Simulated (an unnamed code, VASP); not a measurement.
PdS2 in VASP and in the unnamed code

```
Pd S
1.0
     3.51161    0.00000    0.00000
    -1.75580    3.04114    0.00000
     0.00000    0.00000   22.53124
Pd S
1 2
Direct
  0.00000 0.00000 0.25555
  0.33333 0.66667 0.31137
  0.66667 0.33333 0.19972
```

Alike in both runs: task single point; functional PBE; dispersion D3(BJ); k mesh 9 × 9 × 1; occupations gaussian, width 0.05 eV; no spin polarisation.

|  | VASP | unnamed code |
| --- | --- | --- |
| version | VASP 6.6.1 | unnamed code |
| potentials or method | VASP PAW PBE potentials, release 64 (Pd, S) | scalar-relativistic, plane waves, PAW |
| plane-wave cutoff (eV) | 520 | 420 |
| valence electrons in the cell | 22 | 30 |

|  | VASP | unnamed code | unnamed code less VASP |
| --- | --- | --- | --- |
| gap on the k mesh at the Fermi level (eV) | 1.21 | 1.22 | +0.007 |
| least direct gap on the mesh (eV) | 1.45 | 1.45 | -0.001 |
| rms of the force components (eV/Å) | 0.013 | 0.000 | -0.0132 |

Atom by atom the forces differ by 0.013 eV/Å (rms over components). With one functional, cell and mesh, what is left measures potentials, basis and numerics. The two sets of potentials don't hold the same shells in valence.
